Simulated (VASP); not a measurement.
Computed with LDA (Ceperley-Alder, Perdew-Zunger), VASP's LDA PAW potentials (set 64) (plane waves; VASP 6.6.1).

A VASP calculation is set up with these files.

KPOINTS:
```
Automatic mesh
0
Gamma
6 6 4
0 0 0
```

### POSCAR
```
CdI2
1
    2.0833495876    -3.6084676087     0.0000000000
    2.0833495876     3.6084676087     0.0000000000
    0.0000000000     0.0000000000     6.6426940578
Cd I
1 2
Direct
 -0.0000000000  -0.0000000000  -0.0000000000
  0.3333330000   0.6666670000   0.2550815411
  0.6666670000   0.3333330000   0.7449184589
```

INCAR:
```
ALGO = Normal
EDIFF = 1E-8
ENCUT = 400
ISMEAR = 0
LASPH = T
LCHARG = F
LEPSILON = T
LMAXMIX = 4
LREAL = F
LWAVE = F
NELM = 100
PREC = Accurate
SIGMA = 0.01
SYSTEM = CdI2
```

POTCAR, in this order: Cd I (LDA.64 set). Program: vasp_std.

The run wrote:

File OUTCAR:
```


 HEAD OF MICROSCOPIC STATIC DIELECTRIC TENSOR (INDEPENDENT PARTICLE, excluding Hartree and local field effects)
 ------------------------------------------------------
           6.823739     0.000000     0.000000
          -0.000000     6.823740    -0.000000
           0.000000    -0.000000     6.647179
 ------------------------------------------------------

 MACROSCOPIC STATIC DIELECTRIC TENSOR (including local field effects in DFT)
 ------------------------------------------------------
           6.300460     0.000000     0.000000
           0.000000     6.300461    -0.000000
           0.000000     0.000000     5.496262
 ------------------------------------------------------

 PIEZOELECTRIC TENSOR (including local field effects)  for field in x, y, z        (e  Angst)
          XX          YY          ZZ          XY          YZ          ZX
  --------------------------------------------------------------------------------
  x     0.00000     0.00000     0.00000     0.00000     0.00000     0.00000
  y     0.00000     0.00000     0.00000     0.00000     0.00000     0.00000
  z     0.00000     0.00000     0.00000     0.00000     0.00000     0.00000

 PIEZOELECTRIC TENSOR (including local field effects)  for field in x, y, z        (C/m^2)
          XX          YY          ZZ          XY          YZ          ZX
  --------------------------------------------------------------------------------
  x     0.00000     0.00000     0.00000     0.00000     0.00000     0.00000
  y     0.00000     0.00000     0.00000     0.00000     0.00000     0.00000
  z     0.00000     0.00000     0.00000     0.00000     0.00000     0.00000

 BORN EFFECTIVE CHARGES (including local field effects) (in |e|, cummulative output)
 ---------------------------------------------------------------------------------
 ion    1
    1     2.98381     0.00000     0.00000
    2     0.00000     2.98381     0.00000
    3     0.00000     0.00000     1.83498
 ion    2
    1    -1.49191     0.00000     0.00000
    2     0.00000    -1.49191     0.00000
    3     0.00000     0.00000    -0.91749
 ion    3
    1    -1.49191     0.00000     0.00000
    2     0.00000    -1.49191     0.00000
    3    -0.00000     0.00000    -0.91749
```
(Selected blocks of OUTCAR.)

File OUTCAR:
```
 val. band max:        2.5590112997   @ k =   0.0000   0.0000   0.5000

 cond. band min:       4.7916448296   @ k =   0.5000   0.0000   0.5000


 Fermi energy:         2.6431205272

 k-point     1 :       0.0000    0.0000    0.0000
  band No.  band energies     occupation
      1      -9.9454      2.00000
      2      -9.0775      2.00000
      3      -5.1933      2.00000
      4      -5.1933      2.00000
      5      -5.0686      2.00000
      6      -4.9577      2.00000
      7      -4.9577      2.00000
      8      -1.6184      2.00000
      9       2.2021      2.00000
     10       2.2021      2.00000
     11       2.3486      2.00000
     12       2.3486      2.00000
     13       2.4496      2.00000
     14       4.9290      0.00000
     15       6.7683      0.00000
     16       8.7764      0.00000
     17       8.7764      0.00000

 k-point     2 :       0.1667   -0.0000    0.0000
  band No.  band energies     occupation
      1      -9.7911      2.00000
      2      -9.0595      2.00000
      3      -5.1706      2.00000
      4      -5.1221      2.00000
      5      -5.0308      2.00000
      6      -4.9646      2.00000
      7      -4.9523      2.00000
      8      -1.4677      2.00000
      9       0.8603      2.00000
     10       1.5478      2.00000
     11       1.6667      2.00000
     12       2.4855      2.00000
     13       2.5213      2.00000
     14       5.8621      0.00000
     15       7.4777      0.00000
     16       8.2582      0.00000
     17       9.0828      0.00000

 k-point     3 :       0.3333    0.0000    0.0000
  band No.  band energies     occupation
      1      -9.4283      2.00000
      2      -9.0412      2.00000
      3      -5.1481      2.00000
      4      -5.0634      2.00000
      5      -4.9689      2.00000
      6      -4.9142      2.00000
      7      -4.8687      2.00000
      8      -1.3530      2.00000
      9      -0.2857      2.00000
     10       0.3622      2.00000
     11       1.0588      2.00000
...
```

The dielectric response may not be converged in the k-mesh; for small gaps it tends to come out too large. Tensors are in the Cartesian frame of the cell as typed. Unless said otherwise, spin-orbit coupling is left out, though it shifts the bands of the heavy elements here.

The compound is CdI2 in the 1T layered structure. It was relaxed first, which changed the volume by -6 %.
